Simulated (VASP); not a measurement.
# Ti2Si13Sn in VASP: notebook, part 2 of 3

VASP 6.6.1. The steps go on from the part before.

## 3. Single point, PBE

File INCAR:

```
PREC = Accurate
ENCUT = 520
EDIFF = 1E-7
ISMEAR = -1
SIGMA = 0.1482
LREAL = Auto
LASPH = True
NELM = 100
ALGO = Normal
ISIF = 2
LWAVE = False
LCHARG = False
GGA = PE
ISYM = 0
NBANDS = 59
```

File KPOINTS:

```
Automatic mesh
0
Gamma
  1 1 1
  0.25 0.25 0.25
```

File POSCAR:

```
Ti2Si13Sn
1.0
    6.7816700000     -0.0349430000      0.1121080000
   -0.0349430000      6.4658950000      0.1319420000
    0.1121080000      0.1319420000      6.4600740000
Si Ti Sn
13 2 1
Direct
    0.8294316113      0.6196286284      0.1649677760
    1.0704652253      0.8947804435      0.0827096041
    0.1686896929      0.4163786282     -0.0786858313
    0.7115705435      0.2872818490      0.1554026638
    0.5723366883      0.7669642520      0.4808085296
    0.3116195468      0.5563814951      0.2154324964
    0.1941332148      0.1699787250      0.3522154360
    0.9077668141      0.5784477119      0.7320862780
    0.5427640755      0.4008492298      0.4445269444
    0.0640205924      0.7336139368      0.4446528460
    0.4172013635      0.2360895494      0.7522095354
    0.4061561075      0.9177051716      0.1907507244
    0.5326457110      0.5488309318      0.9084753989
    0.2482820342      0.8571928673      0.7735493210
    0.6969510391      0.8808119603      0.8808939528
    0.8978633495      0.2097944185      0.6732606531
```

Potentials or basis: VASP PAW PBE potentials, release 64 (Si, Ti_sv, Sn_d).

Launch:

```
$ cat potpaw_PBE.64/Si/POTCAR potpaw_PBE.64/Ti_sv/POTCAR potpaw_PBE.64/Sn_d/POTCAR > POTCAR
$ mpirun -np 1 vasp_std > vasp.out
```

OUTCAR:

```text
PREC = Accurate
   ENCUT = 520
   EDIFF = 1E-7
   ISMEAR = -1
   LREAL = Auto
   LASPH = True
   NELM = 100
   ISIF = 2
   GGA = PE
   ISYM = 0

 ion  position               nearest neighbor table
   1  0.829  0.620  0.165-   4 2.29   2 2.43  10 2.57  15 2.63  13 2.70   5 2.84   8 2.85   9 2.92
                             3 3.08
   2  0.070  0.895  0.083-  14 2.32  12 2.41   1 2.43  10 2.52   7 2.69   6 2.87  15 2.89
   3  0.169  0.416  0.921-  11 2.33   6 2.37   8 2.41  13 2.60  16 2.84  14 3.01   1 3.08
   4  0.712  0.287  0.155-   1 2.29   9 2.31  13 2.61  12 3.14  16 3.38
   5  0.572  0.767  0.481-   9 2.40  12 2.40   1 2.84  15 2.87   6 2.88  14 2.93  13 3.05   8 3.07

   6  0.312  0.556  0.215-   3 2.37   9 2.39  12 2.41  13 2.45  10 2.52   7 2.72   2 2.87   5 2.88

   7  0.194  0.170  0.352-  12 2.43   2 2.69   6 2.72  16 2.86   9 2.88  10 2.98  11 3.08
   8  0.908  0.578  0.732-  10 2.30   3 2.41  16 2.43  15 2.63  13 2.75   1 2.85  14 2.94   5 3.07

   9  0.543  0.401  0.445-   4 2.31  11 2.35   6 2.39   5 2.40   7 2.88   1 2.92  16 3.11
  10  0.064  0.734  0.445-   8 2.30   6 2.52   2 2.52   1 2.57  14 2.65   7 2.98  12 3.00
  11  0.417  0.236  0.752-   3 2.33   9 2.35  13 2.43  14 2.69   7 3.08  16 3.29
  12  0.406  0.918  0.191-   5 2.40   2 2.41   6 2.41   7 2.43  15 2.78  14 2.97  10 3.00   4 3.14

  13  0.533  0.549  0.908-  15 2.41  11 2.43   6 2.45   3 2.60   4 2.61   1 2.70   8 2.75  14 2.92
                             5 3.05
  14  0.248  0.857  0.774-   2 2.32  10 2.65  11 2.69  13 2.92   5 2.93   8 2.94  12 2.97   3 3.01

  15  0.697  0.881  0.881-  13 2.41   8 2.63   1 2.63  12 2.78  16 2.79   5 2.87   2 2.89
  16  0.898  0.210  0.673-   8 2.43  15 2.79   3 2.84   7 2.86   9 3.11  11 3.29   4 3.38

IMPORTANT INFORMATION: All symmetrisations will be switched off!
NOSYMM: (Re-)initialisation of all symmetry stuff for point group C_1.

----------------------------------------------------------------------------------------

                                     Primitive cell

  volume of cell :     283.0632

  direct lattice vectors                    reciprocal lattice vectors
     6.781670000 -0.034943000  0.112108000     0.147503286  0.000849726 -0.002577124
    -0.034943000  6.465895000  0.131942000     0.000849726  0.154727010 -0.003174925
     0.112108000  0.131942000  6.460074000    -0.002577124 -0.003174925  0.154906557

  length of vectors
     6.782686577  6.467335453  6.462393750     0.147528244  0.154761913  0.154960521

  position of ions in fractional coordinates (direct lattice)
     0.829431611  0.619628628  0.164967776
     0.070465225  0.894780443  0.082709604
     0.168689693  0.416378628  0.921314169
     0.711570544  0.287281849  0.155402664
     0.572336688  0.766964252  0.480808530
     0.311619547  0.556381495  0.215432496
[... 8 lines left out ...]
     0.696951039  0.880811960  0.880893953
     0.897863349  0.209794419  0.673260653

  ion indices of the primitive-cell ions
   primitive index   ion index
                 1           1
                 2           2
                 3           3
                 4           4
                 5           5
                 6           6
[... 8 lines left out ...]
                15          15
                16          16

----------------------------------------------------------------------------------------

 KPOINTS: Automatic mesh

Automatic generation of k-mesh.
 Grid dimensions read from file:
 generate k-points for:    1    1    1

 Generating k-lattice:

  Cartesian coordinates                     Fractional coordinates (reciprocal lattice)
     0.147503286  0.000849726 -0.002577124     1.000000000  0.000000000 -0.000000000
     0.000849726  0.154727010 -0.003174925     0.000000000  1.000000000  0.000000000
    -0.002577124 -0.003174925  0.154906557     0.000000000 -0.000000000  1.000000000

  Length of vectors
     0.147528244  0.154761913  0.154960521

  Shift w.r.t. Gamma in fractional coordinates (k-lattice)
     0.250000000  0.250000000  0.250000000

 Subroutine IBZKPT returns following result:
 ===========================================

 Found      1 irreducible k-points:

 Following reciprocal coordinates:
            Coordinates               Weight
  0.250000  0.250000  0.250000      2.000000
   k-points           NKPTS =      1   k-points in BZ     NKDIM =      1   number of bands    NBANDS=     59
   number of dos      NEDOS =    301   number of ions     NIONS =     16
   total plane-waves  NPLWV = 115200
   dimension x,y,z NGX =    50 NGY =   48 NGZ =   48
   dimension x,y,z NGXF=   100 NGYF=   96 NGZF=   96
   ions per type =              13   2   1
   NGX,Y,Z   is equivalent  to a cutoff of  12.26, 12.34, 12.35 a.u.
   NGXF,Y,Z  is equivalent  to a cutoff of  24.51, 24.68, 24.70 a.u.
 SYSTEM =  unknown system
   PREC   = accura    normal or accurate (medium, high low for compatibility)
   ISTART =      0    job   : 0-new  1-cont  2-samecut
   ICHARG =      2    charge: 1-file 2-atom 10-const
   ISPIN  =      1    spin polarized calculation?
   LNONCOLLINEAR =      F non collinear calculations
   LSORBIT =      F    spin-orbit coupling
   LASPH  =      T    aspherical Exc in radial PAW
   ENCUT  =  520.0 eV  38.22 Ry    6.18 a.u.  12.61 12.02 12.02*2*pi/ulx,y,z
   NELM   =    100;   NELMIN=  2; NELMDL= -5     # of ELM steps
   EDIFF  = 0.1E-06   stopping-criterion for ELM
   LREAL  =      T    real-space projection
   EDIFFG = 0.1E-05   stopping-criterion for IOM
   NSW    =      0    number of steps for IOM
   IBRION =     -1    ionic relax: 0-MD 1-quasi-New 2-CG
   NFREE  =      0    steps in history (QN), initial steepest desc. (CG)
   ISIF   =      2    stress and relaxation
   ISYM   =      0    0-nonsym 1-usesym 2-fastsym
   POTIM  = 0.5000    time-step for ionic-motion
   TEBEG  =    0.0;   TEEND  =   0.0 temperature during run
   PSTRESS=    0.0 pullay stress
   NELECT =      90.0000    total number of electrons
   NUPDOWN=      -1.0000    fix difference up-down
   EMIN   =  10.00;   EMAX   =-10.00  energy-range for DOS
   EFERMI =   0.00;   METHOD = LEGACY
   ISMEAR =    -1;   SIGMA  =   0.15  broadening in eV -4-tet -1-fermi 0-gaus
   EFERMI_NEDOS =   21; number of points for ismear=-14 and -15
   IALGO  =     38    algorithm
   IMIX   =      4    mixing-type and parameters
     AMIX     =   0.40;   BMIX     =  1.00
     AMIX_MAG =   1.60;   BMIX_MAG =  1.00
  volume/ion in A,a.u.               =      17.69       119.39
  Fermi-wavevector in a.u.,A,eV,Ry     =   1.117364  2.111511 16.986894  1.248501
  Thomas-Fermi vector in A             =   2.253986
   LORBIT       =      0    0 simple, 1 ext, 2 COOP (PROOUT), +10 PAW based schemes
   GGA     = PE    functional components
   LHFCALC =     F    Hartree Fock is set to
   AEXX    =    0.0000 exact exchange contribution
   IVDW    =     0    specifies the selected vdW correction
   LEPSILON=     F    determine dielectric tensor
   LRPA    =     F    only Hartree local field effects (RPA)
 non-spin polarized calculation
  energy-cutoff  :      520.00
  volume of cell :      283.06
 maximum number of plane-waves:      7631
 NGX is ok and might be reduce to    50
   NGX = 25   NGY = 25   NGZ = 23

 number of electron      89.9999998 magnetization

 Free energy of the ion-electron system (eV)
  ---------------------------------------------------
  ext. energy  EPLUGINS =         0.00000000
  ---------------------------------------------------
  free energy    TOTEN  =       -84.71421098 eV

  energy without entropy =      -84.14044117  energy(sigma->0) =      -84.42732607

 E-fermi :   7.8668     XC(G=0): -10.4632

 val. band max:        7.7963725240   @ k =   0.2500   0.2500   0.2500
 cond. band min:       7.9556436348   @ k =   0.2500   0.2500   0.2500
 fundamental gap:      0.1592711108
 Fermi energy:         7.8668482530

 k-point     1 :       0.2500    0.2500    0.2500
  band No.  band energies     occupation
      1     -49.2510      2.00000
      2     -49.1247      2.00000
      3     -25.6502      2.00000
      4     -25.5303      2.00000
      5     -25.4799      2.00000
      6     -25.4336      2.00000
[... 49 lines left out ...]
     56      10.0061      0.00000
     57      10.0329      0.00000
 [bands above 57 left out]

------------------------ aborting loop because EDIFF is reached ----------------------------------------

  FORCE on cell =-STRESS in cart. coord.  units (eV):
  Direction    XX          YY          ZZ          XY          YZ          ZX
  --------------------------------------------------------------------------------------
  -------------------------------------------------------------------------------------
  Total       -1.7213968      5.2799262      4.5917941      9.0788402     -1.1655402     -1.0623382
  in kB       -9.7433470     29.8851215     25.9901977     51.3875069     -6.5971210     -6.0129831
  external PRESSURE =      15.3773241 kB  Pullay stress =       0.0000000 kB

 VOLUME and BASIS-vectors are now :
 -----------------------------------------------------------------------------
  energy-cutoff  :      520.00
  volume of cell :      283.06
      direct lattice vectors                 reciprocal lattice vectors
     6.781670000 -0.034943000  0.112108000     0.147503286  0.000849726 -0.002577124
    -0.034943000  6.465895000  0.131942000     0.000849726  0.154727010 -0.003174925
     0.112108000  0.131942000  6.460074000    -0.002577124 -0.003174925  0.154906557

 POSITION                                       TOTAL-FORCE (eV/Angst)
 -----------------------------------------------------------------------------------
      5.62177      3.99924      1.24045         0.223074      1.028192      0.991099
      0.45588      5.79401      0.66027        -2.045566      0.814046      1.756413
      1.23274      2.80793      6.02561        -0.050179      0.857567      0.228117
      4.83302      1.85317      1.12159        -0.457738     -1.730615     -0.677591
      3.90850      5.00255      3.27142         0.175393     -0.870608      0.315875
      2.11801      3.61504      1.50006        -0.464583     -0.806698      0.903643
[... 8 lines left out ...]
      4.79447      5.78711      5.88499         0.460957      1.840239      0.474182
      6.15716      1.41397      4.47765        -0.303221     -1.659284     -1.150601
 -----------------------------------------------------------------------------------
    total drift:                                0.004968      0.012366     -0.003259

  FREE ENERGIE OF THE ION-ELECTRON SYSTEM (eV)
  ---------------------------------------------------
  free  energy   TOTEN  =       -84.7142109767 eV

  energy  without entropy=      -84.1404411662  energy(sigma->0) =      -84.42732607
```

Run time: 87 s. Hardware: 1 thread of Intel Xeon 8259CL, shared host; peak memory 0.32 GiB.

Results:

| Property | Result |
| --- | --- |
| Free energy | -84.7142 eV |
| Pressure | 1.5 GPa |
| Largest force | 2.816 eV/Å |

Forces in eV/Å, atoms in the order of the input:
```
Si   0.223  1.028  0.991
Si  -2.046  0.814  1.756
Si  -0.050  0.858  0.228
Si  -0.458 -1.731 -0.678
Si   0.175 -0.871  0.316
Si  -0.465 -0.807  0.904
Si   0.316 -0.413 -0.031
Si  -0.132  1.648  0.664
Si  -0.578  0.181  0.441
Si   0.255  0.248 -1.469
Si   0.739 -0.910 -0.199
Si   1.412  1.388 -0.524
Si  -0.596 -1.198 -0.049
Ti   1.046 -0.418 -1.674
Ti   0.461  1.840  0.474
Sn  -0.303 -1.659 -1.151
```

Stress tensor (GPa, compression positive):
```
-0.97  5.14 -0.60
 5.14  2.99 -0.66
-0.60 -0.66  2.60
```

Levels at points of the mesh, in eV from the Fermi level:
```tsv
k point	band 42	band 43	band 44	band 45	band 46	band 47	band 48	band 49
(0.25, 0.25, 0.25)	-0.97	-0.68	-0.45	-0.07	0.09	0.38	0.68	0.81
```

Caveat: the k points lie up to 0.97 Å⁻¹ apart; the atoms stand as in a frame of molecular dynamics; spin-orbit coupling is left out, which moves the levels of the heavy elements.

## 4. Single point, PBE

File INCAR:

```
  PREC = Accurate
  ENCUT = 520
  EDIFF = 1E-7
  ISMEAR = -1
  SIGMA = 0.1482
  LREAL = Auto
  LASPH = T
  NELM = 100
  ALGO = Normal
  ISIF = 2
  LWAVE = F
  LCHARG = T
  GGA = PE
  LELF = T
  LVHAR = T
  ISYM = 0
  NBANDS = 59
```

KPOINTS is that of step 3.

File POSCAR:

```
Ti2Si13Sn
1.0
    6.7816700000     -0.0349430000      0.1121080000
   -0.0349430000      6.4658950000      0.1319420000
    0.1121080000      0.1319420000      6.4600740000
Si Ti Sn
13 2 1
Direct
    0.8352256492      0.5352859951      0.0665766086
    0.9360668318      1.0036357629      0.1288105538
    0.1060711331      0.5850488920     -0.1221238245
    0.6624098457      0.2443511060      0.1782600917
    0.5287750127      0.8809918723      0.5123618183
    0.2371005783      0.5713773372      0.3163445898
    0.1600746391      0.2175339512      0.3646208213
    0.8033634749      0.5782456444      0.7178404831
    0.5296625206      0.4618670892      0.4968387246
   -0.0790318929      0.7425083605      0.4054455211
    0.4232023522      0.2085130682      0.7898042653
    0.3876002753      0.9968856289      0.1986032706
    0.4971329205      0.5387224897      0.9287130921
    0.1592908991      0.9129079437      0.7466856132
    0.6382316918      0.9022885114      0.8761725285
    0.9339477176      0.2354390596      0.7028823027
```

Potentials or basis: VASP PAW PBE potentials, release 64 (Si, Ti_sv, Sn_d).

Launch:

```
$ cat potpaw_PBE.64/Si/POTCAR potpaw_PBE.64/Ti_sv/POTCAR potpaw_PBE.64/Sn_d/POTCAR > POTCAR
$ mpirun -np 1 vasp_std > vasp.out
```

OUTCAR:

```text
PREC = Accurate
   ENCUT = 520
   EDIFF = 1E-7
   ISMEAR = -1
   LREAL = Auto
   LASPH = T
   NELM = 100
   ISIF = 2
   GGA = PE
   ISYM = 0

 ion  position               nearest neighbor table
   1  0.835  0.535  0.067-   3 2.18   8 2.28   4 2.29  13 2.49  10 2.69  15 2.98   2 3.14  16 3.17

   2  0.936  0.004  0.129-  10 2.41   4 2.46   7 2.61  15 2.73  14 2.94  16 3.08  12 3.11   1 3.14

   3  0.106  0.585  0.878-   1 2.18  14 2.27   8 2.33  13 2.70  16 2.83   6 3.00
   4  0.662  0.244  0.178-   1 2.29  12 2.44   2 2.46   9 2.68  13 2.72  15 3.02  11 3.05
   5  0.529  0.881  0.512-  12 2.37  15 2.50   9 2.72  10 2.89  14 2.90  11 2.91   8 3.02   6 3.13

   6  0.237  0.571  0.316-   7 2.35   9 2.43  10 2.48  12 2.99   3 3.00  13 3.03   5 3.13
   7  0.160  0.218  0.365-   6 2.35  12 2.37   2 2.61  16 2.63   9 3.11
   8  0.803  0.578  0.718-   1 2.28   3 2.33  10 2.35  16 2.40  13 2.45   9 2.51  15 2.62   5 3.02

   9  0.530  0.462  0.497-   6 2.43   8 2.51  11 2.53   4 2.68   5 2.72  13 2.86   7 3.11  16 3.41

  10  0.921  0.743  0.405-   8 2.35   2 2.41   6 2.48   1 2.69   5 2.89  14 3.02
  11  0.423  0.209  0.790-  13 2.40  15 2.53   9 2.53  14 2.64   5 2.91  12 2.93   4 3.05  16 3.39
[... 167 lines left out ...]
  band No.  band energies     occupation
      1     -49.2425      2.00000
      2     -49.0209      2.00000
      3     -25.6195      2.00000
      4     -25.5339      2.00000
      5     -25.4825      2.00000
      6     -25.3716      2.00000
[... 49 lines left out ...]
     56      10.0650      0.00000
     57      10.2291      0.00000
 [bands above 57 left out]

------------------------ aborting loop because EDIFF is reached ----------------------------------------

  FORCE on cell =-STRESS in cart. coord.  units (eV):
  Direction    XX          YY          ZZ          XY          YZ          ZX
  --------------------------------------------------------------------------------------
  -------------------------------------------------------------------------------------
  Total        3.8711842      5.6207379      8.6074457      1.7047892     -7.4920674      4.1312320
  in kB       21.9114445     31.8141637     48.7193484      9.6493456    -42.4061507     23.3833515
  external PRESSURE =      34.1483188 kB  Pullay stress =       0.0000000 kB

 VOLUME and BASIS-vectors are now :
 -----------------------------------------------------------------------------
  energy-cutoff  :      520.00
  volume of cell :      283.06
      direct lattice vectors                 reciprocal lattice vectors
     6.781670000 -0.034943000  0.112108000     0.147503286  0.000849726 -0.002577124
    -0.034943000  6.465895000  0.131942000     0.000849726  0.154727010 -0.003174925
     0.112108000  0.131942000  6.460074000    -0.002577124 -0.003174925  0.154906557

 POSITION                                       TOTAL-FORCE (eV/Angst)
 -----------------------------------------------------------------------------------
      5.65298      3.44070      0.59435        -0.336991      1.152493      3.452370
      6.36241      0.00779      0.93755         1.263115      0.313733     -0.056526
      0.79731      3.89499      5.76023         2.522837     -2.393107      1.479040
      4.50369      1.58032      1.25808        -1.108549     -0.788473      0.508945
      3.61263      5.74553      3.48541        -0.017894     -0.632153     -0.016629
      1.62344      3.72792      2.14558         0.244827      0.079167     -0.690483
[... 8 lines left out ...]
      4.39497      5.92741      5.85074         0.071098      0.248459      1.146204
      6.40430      1.58243      4.67644        -0.234026     -0.990582      0.343406
 -----------------------------------------------------------------------------------
    total drift:                               -0.000380     -0.008202     -0.011120

  FREE ENERGIE OF THE ION-ELECTRON SYSTEM (eV)
  ---------------------------------------------------
  free  energy   TOTEN  =       -83.0946888342 eV

  energy  without entropy=      -82.4881129497  energy(sigma->0) =      -82.79140089
```

OSZICAR:

```text
N       E                     dE             d eps       ncg     rms          rms(c)
DAV:   1     0.759413632399E+03    0.75941E+03   -0.38363E+04   118   0.151E+03
DAV:   2     0.335295586347E+02   -0.72588E+03   -0.69877E+03   118   0.400E+02
DAV:   3    -0.776317095231E+02   -0.11116E+03   -0.10594E+03   150   0.141E+02
[... 11 lines left out ...]
DAV:  15    -0.830946881353E+02    0.91369E-05   -0.13970E-04   164   0.580E-02    0.193E-02
DAV:  16    -0.830946888403E+02   -0.70505E-06   -0.14142E-05   172   0.174E-02    0.748E-03
DAV:  17    -0.830946891138E+02   -0.27349E-06   -0.15019E-06   164   0.546E-03    0.269E-03
DAV:  18    -0.830946888273E+02    0.28649E-06   -0.17946E-07   108   0.189E-03    0.877E-04
DAV:  19    -0.830946888342E+02   -0.69422E-08   -0.36269E-08    76   0.102E-03
   1 F= -.83094689E+02 E0= -.82791401E+02  d E =-.606576E+00
```

It took 90 s on 1 thread of Intel Xeon 8259CL, shared host; peak memory 0.32 GiB.

What came out:

| Quantity | Value |
| --- | --- |
| Free energy | -83.0947 eV |
| Pressure | 3.4 GPa |
| Largest force | 3.779 eV/Å |

Forces in eV/Å, atoms in the order of the input:
```
Si  -0.337  1.152  3.452
Si   1.263  0.314 -0.057
Si   2.523 -2.393  1.479
Si  -1.109 -0.788  0.509
Si  -0.018 -0.632 -0.017
Si   0.245  0.079 -0.690
Si  -0.011 -0.655 -0.802
Si  -1.236  1.975 -2.428
Si  -0.167 -0.098 -0.598
Si  -0.079 -0.291 -1.177
Si   0.160  0.509 -0.302
Si   0.035 -0.084 -0.791
Si  -1.801  0.410  0.802
Ti   0.694  1.245 -0.871
Ti   0.071  0.248  1.146
Sn  -0.234 -0.991  0.343
```

Levels at points of the mesh, in eV from the Fermi level:
| k point | band 43 | band 44 | band 45 | band 46 | band 47 | band 48 |
| --- | --- | --- | --- | --- | --- | --- |
| (0.25, 0.25, 0.25) | -0.53 | -0.36 | -0.16 | 0.14 | 0.36 | 0.64 |

Caveat: the k points lie up to 0.97 Å⁻¹ apart; the atoms stand as in a frame of molecular dynamics; spin-orbit coupling is left out, which moves the levels of the heavy elements.

(Part 2 of 3 ends here.)
